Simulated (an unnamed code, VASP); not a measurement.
**SnPtSe2S2 (1T-PtSe2 under 1T-SnS2, AA) in two plane-wave programs**

Aim: how closely do two programs agree when they are given the same cell, functional and k mesh? Of the first pair: The structure shown is the start of the unnamed-code relaxation below; VASP solves that cell, so the two are compared at the walk's first step.

Program: the unnamed code. Level of theory: plane waves, with VASP 6.6.1 beside it; PBE with D3(BJ). Results are calculated unless marked as measured.

## Step 1: Starting point

The cell holds 6 atoms: 2 Se, 1 Pt, 2 S and 1 Sn. Cell: a = 3.725 Å, b = 3.725 Å, c = 38.066 Å, α = 90.0°, β = 90.0°, γ = 120.0°. Vacuum lies along c. The height across the vacuum is the one that the program set for its solve, not the one typed.

## Step 2: unnamed code: relaxation, PBE with D3(BJ)

The unnamed code runs on its default PAW (the set named soft_2) files.

The two programs are compared at the cell with which this relaxation starts, whose forces are those of its first step.

Contents of input.yaml:

```yaml
crystal:
  lattice:
    - [3.725, 0.0, 0.0]
    - [-1.8625, 3.2259446291, 0.0]
    - [0.0, 0.0, 25.1328846381]
  atoms:
    - { symbol: Se, position: [0.6666666667, 0.3333333333, 0.3580965786] }
    - { symbol: Pt, position: [0.0, 0.0, 0.4032111333] }
    - { symbol: Se, position: [0.3333333333, 0.6666666667, 0.4483256879] }
    - { symbol: S, position: [0.6666666667, 0.3333333333, 0.5696806396] }
    - { symbol: Sn, position: [0.0, 0.0, 0.6057920305] }
    - { symbol: S, position: [0.3333333333, 0.6666666667, 0.6419034214] }
  periodic: [true, true, false]
kpoints:
  mp_grid: { grid: [12, 12, 1] }
hamiltonian:
  xc: pbe
  dispersion: d3bj
scf:
  occupations: { method: fermi_dirac, width: 0.05 }
  convergence: { dr2_threshold: 1.0e-09 }
relax:
  f_tol: 0.004
  max_steps: 90
  cell: {}
output:
  write_potential: true
  write_density: true
  volumetric_format: npy
```

Run with:

```console
$ dft run input.yaml --threads 4 --pin off --max-ram 6144MiB --backend cpu --events-out ev --progress --plain --runs-dir out
```

Numbers of over 12 decimals in the logs are rounded to 6 here.

The program printed:

```text
Warning: crystal.periodic: the lattice vector that does not repeat stood 0.000° off the slab's normal, 25.133 Å along it as the deck builds it. The run solves the slab on a vector along the normal, 38.066 Å long, with every atom where it was (on the deck's vector they left 18.00 Å outside them, and the widest stretch free of ions among them is 3.05 Å). A fractional position that the run reports is one of the run's ce [...]
Warning: relax.cell: scf.convergence.dr2_threshold = 1e-9 eV is looser than the 2.0440441359e-10 eV advised for a relaxation that steers and ends on the stress (1e-10 eV for each atom of the cell: 6, times the square of relax.cell.stress_2d_tol = 0.05 N/m over 17.1 Å (the atoms' height at the walk's start and 5 Å past either face), 2.918e-2 GPa, over a crystal's default 0.05). What an SCF threshold leaves in a stress goes as its square root, and in the free energy as the threshold itself, and one threshold admits the most on a small cell: [figures from the program's tests cut] Set scf.convergence.dr2_threshold to 2.0440441359e-10 eV or tighter. [rest of the remark cut]
crystal.periodic: the lattice vector that does not repeat stood 0.000° off the slab's normal, 25.133 Å along it as the deck builds it. The run solves the slab on a vector along the normal, 38.066 Å long, with every atom where it was (on the deck's vector they left 18.00 Å outside them, and the widest stretch free of ions among them is 3.05 Å). A fractional position that the run reports is one of the run's cell, which [...]
Engine: dft, aarch64-unknown-linux-gnu
Pseudopotentials: kind: paw
Pseudopotential: Se, paw, valence charge 16, recommended cutoff 420 eV (normal), Se.paw
Pseudopotential: Pt, paw, valence charge 18, recommended cutoff 420 eV (normal), Pt.paw
Pseudopotential: S, paw, valence charge 6, recommended cutoff 420 eV (normal), S.paw
Pseudopotential: Sn, paw, valence charge 14, recommended cutoff 420 eV (normal), Sn.paw
Functional definition: PBE
  parameter kappa = 0.804
  parameter beta = 0.066725
[...]
Initial wavefunctions: pseudopotential atomic-orbital guess (no wavefunctions were taken with the density)
iter 1 solved again at ethr=4.72e-7 eV; its pass at ethr=3.10e-3 eV (dr2=3.59e-4 eV) is discarded
SCF iter   1: F=—  HF=-31293.705119 eV  |F-HF|=—  |Δ(HF+E_count)|=         —  Δρ=8.82e-6  dr2=6.04e-8  ethr=4.72e-7  ⟨swp⟩=5.5  Hψ=9153  notcnv=0
eigensolver tolerance schedule: the retry pair's looser diagonalisation over-reported the residual by 5931.35 of it (diagonalisation noise at 9.29 of the residual, at the tolerance the schedule requests for it); recorded, not acted on — ethr = c·dr2/N_el stays at c = 1.0e-1
preconditioner: auto → LDOS  [insulator: Δε(μ)=0.329 eV  Ē_g=9.189 eV  σ=0.050 eV  W_gap=0.92  n_scr=66 (ndim 8)  ℏωp=10.8 eV  f_vac=0.696  D(μ)=0.12/eV (n_scr^D=2)  ε∞_Penn≈2.4  β→1.0]
SCF iter   2: F=—  HF=-31293.705219 eV  |F-HF|=—  |Δ(HF+E_count)|=   9.90e-5  Δρ=2.55e-6  dr2=3.47e-8  ethr=7.95e-11  ⟨swp⟩=5.7  Hψ=3190  notcnv=0
SCF iter   3: F=—  HF=-31293.705219 eV  |F-HF|=—  |Δ(HF+E_count)|=   1.34e-8  Δρ=9.31e-7  dr2=1.29e-8  ethr=4.57e-11  ⟨swp⟩=3.1  Hψ=1766  notcnv=0
SCF iter   4: F=—  HF=-31293.705219 eV  |F-HF|=—  |Δ(HF+E_count)|=  8.77e-10  Δρ=4.02e-7  dr2=2.52e-9  ethr=1.70e-11  ⟨swp⟩=2.7  Hψ=1364  notcnv=0
SCF iter   5: F=-31293.705219 eV  HF=-31293.705219 eV  |F-HF|=7.17e-10  |Δ(HF+E_count)|=  4.91e-10  Δρ=1.08e-7  dr2=5.41e-11  ethr=1.32e-12  ⟨swp⟩=16.8  Hψ=7057  notcnv=0
SCF 8 converged in 5 iterations: F = -31293.705219 eV  dr2 = 5.41e-11
relax step   8: F+E_penalty+E_count = -31293.70521850 eV  Δ(F+E_penalty+E_count) = +3.418e-4 eV  max|allowed force component| = 3.488e-3 eV/Å  Δτ_max = 0.0000 Å  P = -0.034 N/m  Ω = 452.161 Å³  fix = [c, alpha, beta]  reactions: c -0.000 N/m  stress off target by 3.35e-2 N/m on what of the cell is left free  SCF on the basis re-selected at this cell (its energy is not comparable with the rows above)  (5 SCF iters)
basis re-selected at this cell: Δ(F+E_penalty+E_count) = +3.418e-4 eV, ΔP = -0.032 N/m vs the last step (what re-selecting the basis moved, of the pressure what is left beyond the Pulay correction that the steps carried, after the strain that the cell walked since its last selection, with what the two solves' SCF thresholds leave and, on support functions, any second-order correction that the steps lacked; it is no m [...]
WARN: The output density's exchange-correlation potential varies sharply where the density is thin. Do not read a vacuum level from v_tot or v_xc, or from such a field of the output density. On a cell that repeats whose density bears no net charge and no dipole along the vacuum's axis use v_es (v_loc + v_h of the components); under efield.dipole_correction with no amplitude use v_es + v_field, which holds any externa [...]
SCF converged after 5 iterations
Free energy (F): -31293.705219 eV
Harris-Foulkes:  -31293.705219 eV  (|F-HF|=7.17e-10)
Internal energy: -31293.703631 eV  (E = F + TS)
E sigma→0 (E₀):  -31293.704425 eV
Entropy (-TS):   -0.001587 eV (-0.265 meV/atom)
Fermi energy:    -5.309317 eV
--- Per-component energies (eV) ---
  E_band       = -2310.365165
  E_kinetic    = 1273.882025
  E_local      = -287166.362843  (includes V_loc(G=0)·N_el)
  E_nonlocal   = -963.930083
  E_hartree    = 142770.615686
  E_xc         = -1044.753715
  E_vxc        = -767.720711  (∫ρ·V_xc dr)
  E_paw        = -18620.630244  (= ΣΔE_a)
  E_vpaw       = -227.462653  (= ΣTr[D̂ρ^β])
  E_aug_tail   = -0.000984  (compensation charges beyond the density's cutoff)
  E_ewald      = 132459.440839
  E_disp       = -1.964313  (pairwise vdW)
  E_smearing   = -0.001587  (= −TS)
  E_closure    = -0.000000  (closes the sum)
  Σ components = -31293.705219   (vs F -31293.705219, Δ=0.00e0)
--- Forces (eV/Å), atoms counted from 1 ---
  atom   1  Se     0.00000000     0.00000000     0.00348759
  atom   2  Pt    -0.00000000    -0.00000000    -0.00149061
  atom   3  Se     0.00000000    -0.00000000    -0.00328053
  atom   4  S      0.00000000    -0.00000000    -0.00097915
  atom   5  Sn     0.00000000    -0.00000000     0.00248169
  atom   6  S      0.00000000     0.00000000    -0.00021889
  max |Σ_I F_I| component: 1.01e-7 eV/Å
--- 2D stress c σ (N/m, compression-positive) ---
       -0.033502       0.000000       0.000000
        0.000000      -0.033502      -0.000000
        0.000000      -0.000000      -0.000000
  P = ½ c Tr σ = -0.0335 N/m
--- Band table (eV; the first three rows and the last of 19) ---
  k-point 0: bands = ["-104.1799", "-58.4042", "-58.4042", "-58.3583", "-53.1728", "-53.1728", "-53.1491", "-53.1491", "-53.1396", "-53.0526", "-53.0526", "-53.0210", "-53.0210", "-53.0088", "-27.5258", "-27.5258", "-27.4904", "-27.4662", "-27.4662", "-20.1604", "-19.7991", "-18.4802", "-17.9601", "-11.8279", "-10.8423", "-10.8423", "-10.7799", "-8.6071", "-8.6071", "-7.8311", "-7.3492", "-7.3492", "-6.9740", "-6.9740", "-6.9420", "-6.0229", "-5.7454", "-5.7454", "-4.2301", "-3.0606", "-2.7870", "-2.7870", "-1.4332", "-1.4332", "-0.8397", "-0.3493"]
  k-point 1: bands = ["-104.1799", "-58.4050", "-58.4044", "-58.3583", "-53.1728", "-53.1728", "-53.1491", "-53.1491", "-53.1396", "-53.0526", "-53.0526", "-53.0210", "-53.0210", "-53.0088", "-27.5295", "-27.5221", "-27.4876", "-27.4687", "-27.4660", "-20.0866", "-19.7239", "-18.4325", "-17.9585", "-11.8292", "-10.8578", "-10.7973", "-10.7367", "-8.7150", "-8.6637", "-7.9753", "-7.7235", "-7.5717", "-7.2884", "-7.1502", "-6.9032", "-5.9890", "-5.7380", "-5.6372", "-4.0625", "-3.2273", "-2.8967", "-2.6702", "-1.5143", "-1.2715", "-0.6404", "-0.2232"]
  k-point 2: bands = ["-104.1799", "-58.4069", "-58.4050", "-58.3581", "-53.1729", "-53.1727", "-53.1492", "-53.1490", "-53.1395", "-53.0526", "-53.0525", "-53.0211", "-53.0210", "-53.0088", "-27.5408", "-27.5130", "-27.4813", "-27.4730", "-27.4645", "-19.8695", "-19.5074", "-18.3077", "-17.9485", "-11.8913", "-10.8731", "-10.6785", "-10.6322", "-9.1250", "-8.8714", "-8.7795", "-7.9806", "-7.9712", "-7.7079", "-7.5224", "-6.8820", "-5.9956", "-5.8008", "-5.5402", "-4.2201", "-3.7435", "-3.0986", "-2.1149", "-1.1142", "-0.8765", "-0.2338", "0.0911"]
  k-point 18: bands = ["-104.1797", "-58.4120", "-58.4120", "-58.3575", "-53.1729", "-53.1725", "-53.1494", "-53.1487", "-53.1393", "-53.0526", "-53.0522", "-53.0213", "-53.0207", "-53.0085", "-27.5457", "-27.5455", "-27.4651", "-27.4651", "-27.4459", "-18.2227", "-18.0644", "-17.9413", "-17.8352", "-13.6408", "-11.0647", "-10.8476", "-10.6433", "-10.3898", "-10.2013", "-9.8732", "-9.2196", "-9.2102", "-8.2691", "-8.0602", "-7.5823", "-7.4647", "-6.6529", "-6.5883", "-4.1877", "-3.9832", "-3.7851", "-0.5702", "-0.4231", "0.1329", "0.7705", "1.7340"]
  the weakly bound empty levels are not read free of the cell's end (no_gap_told)
--- Relaxed structure (7 steps of the walk, 7 accepted, 1 SCFs on fresh bases) ---
  F+E_penalty+E_count = -31293.70521850 eV   max|allowed force component| = 3.488e-3 eV/Å   (the final SCF, on the basis selected at the relaxed cell)
  cell:  # Å, volume = 452.1611 Å³
    - [3.703514, 0, 0]
    - [-1.851757, 3.207337, 0]
    - [0, 0, 38.065769]
  atoms:
    - { symbol: Se, position: [0.666667, 0.333333, 0.227127] }
    - { symbol: Pt, position: [-5.287331763195102e-18, 0, 0.262184] }
    - { symbol: Se, position: [0.333333, 0.666667, 0.296567] }
    - { symbol: S, position: [0.666667, 0.333333, 0.365539] }
    - { symbol: Sn, position: [5.632612308167822e-18, 0, 0.404273] }
    - { symbol: S, position: [0.333333, 0.666667, 0.442891] }
```

Run time: 82 s. Hardware: 4 threads of Arm Neoverse V2, shared host; peak memory 1 GiB.

Reading the cycles: dr2 is the Hartree energy of the density residual (eV), the measure of convergence; HF is the Harris–Foulkes estimate of the energy, which meets the free energy F at convergence.

## Step 3: VASP: single point, PBE with D3(BJ), start cell, pair 1

The same cell, functional, mesh and smearing now go to VASP, with its own data sets.

Lines of VASP's logs that name or quote its potential files are left out.

Contents of INCAR:

```
SYSTEM = SnPtSe2S2
PREC = Accurate
ENCUT = 400
EDIFF = 1E-06
NELM = 120
ISMEAR = -1
SIGMA = 0.05
LREAL = .FALSE.
ALGO = Normal
GGA = PE
IVDW = 12
NBANDS = 30
LASPH = .TRUE.
LORBIT = 11
LWAVE = .FALSE.
LCHARG = .FALSE.
ISIF = 2
LDIPOL = .TRUE.
IDIPOL = 3
DIPOL = 0.5 0.5 0.333
LVHAR = .TRUE.
GGA_COMPAT = .FALSE.
EFERMI = MIDGAP
NELMDL = -8
KPAR = 2
```

Contents of POSCAR:

```
SnPtSe2S2
1.0
    3.7250000000      0.0000000000      0.0000000000
   -1.8625000000      3.2259450000      0.0000000000
    0.0000000000      0.0000000000     38.0657690000
Se Pt S Sn
2 1 2 1
Direct
    0.6666666667      0.3333333333      0.2364328959
    0.3333333333      0.6666666667      0.2960065775
    0.0000000000      0.0000000000      0.2662197367
    0.6666666667      0.3333333333      0.3761310589
    0.3333333333      0.6666666667      0.4238160800
    0.0000000000      0.0000000000      0.3999735563
```

Contents of KPOINTS:

```
Automatic mesh
0
Gamma
12 12 1
0 0 0
```

Potentials, in the order of the species: Se, Pt, S and Sn_d (PBE family, release 64).

Run with:

```console
$ mpirun -np 2 vasp_std
```

The program printed:

```text
[banner, memory and clock lines left out]
running    2 mpi-ranks, on    1 nodes
 distrk:  each k-point on    1 cores,    2 groups
 distr:  one band on    1 cores,    1 groups

 POSCAR found type information on POSCAR SePtS Sn
 POSCAR found :  4 types and       6 ions
 LDA part: xc-table for (Slater+PW92), standard interpolation
 POSCAR, INCAR and KPOINTS ok, starting setup
 FFT: planning ... GRIDC
 FFT: planning ... GRID_SOFT
 FFT: planning ... GRID
 WAVECAR not read
 entering main loop
       N       E                     dE             d eps       ncg     rms          rms(c)
DAV:   1     0.383762831759E+03    0.38376E+03   -0.16857E+04  1300   0.105E+03
DAV:   2     0.251055394078E+02   -0.35866E+03   -0.34633E+03  1530   0.247E+02
DAV:   3    -0.236054652018E+02   -0.48711E+02   -0.47794E+02  1442   0.110E+02
DAV:   4    -0.253494423681E+02   -0.17440E+01   -0.17229E+01  1446   0.241E+01
DAV:   5    -0.254139565140E+02   -0.64514E-01   -0.64422E-01  1622   0.406E+00
DAV:   6    -0.254154820595E+02   -0.15255E-02   -0.15250E-02  1576   0.622E-01
DAV:   7    -0.254155419494E+02   -0.59890E-04   -0.59884E-04  1698   0.111E-01
DAV:   8    -0.254155435985E+02   -0.16491E-05   -0.16490E-05  1448   0.147E-02    0.210E+01
DAV:   9    -0.238893093297E+02    0.15262E+01   -0.54589E+00  1354   0.217E+01    0.132E+01
DAV:  10    -0.238118330748E+02    0.77476E-01   -0.27251E+00  1326   0.125E+01    0.496E+00
DAV:  11    -0.236689629736E+02    0.14287E+00   -0.37556E-01  1332   0.546E+00    0.119E+00
DAV:  12    -0.236622863108E+02    0.66767E-02   -0.84819E-02  1370   0.208E+00    0.573E-01
DAV:  13    -0.236605834672E+02    0.17028E-02   -0.15631E-02  1308   0.910E-01    0.255E-01
DAV:  14    -0.236607497407E+02   -0.16627E-03   -0.12698E-03  1540   0.339E-01    0.950E-02
[...]
DAV:  20    -0.236610016801E+02   -0.44304E-04   -0.44492E-06  1144   0.683E-03    0.380E-03
DAV:  21    -0.236610185981E+02   -0.16918E-04   -0.75137E-07   964   0.421E-03    0.212E-03
DAV:  22    -0.236610301079E+02   -0.11510E-04   -0.46106E-07   906   0.294E-03    0.638E-04
DAV:  23    -0.236610332207E+02   -0.31128E-05   -0.69236E-08   906   0.174E-03    0.420E-04
DAV:  24    -0.236610388045E+02   -0.55838E-05   -0.84433E-08   816   0.144E-03    0.298E-04
DAV:  25    -0.236610410242E+02   -0.22197E-05   -0.41698E-08   864   0.136E-03    0.201E-04
DAV:  26    -0.236610422945E+02   -0.12703E-05   -0.25693E-08   828   0.634E-04    0.346E-04
DAV:  27    -0.236610431098E+02   -0.81525E-06   -0.21725E-08   816   0.595E-04
   1 F= -.25703709E+02 E0= -.25703700E+02  d E =-.169885E-04
```

(Part 1 of 2 ends here.)

[Lines on the potential files, build, host, timing and source positions are cut from VASP's logs without a mark.]

[Logs are printed without paths, hosts, clocks, repeated set-up lines and the standing remarks that a program may print on its own settings, such as how far it seeks lower states.]

[Hosts, paths, dates, database ids (printed as entryN), source tags and the programs' standing remarks are cut or masked in the printed files.]

[VASP runs that did not converge can be left out without a line of their own.]
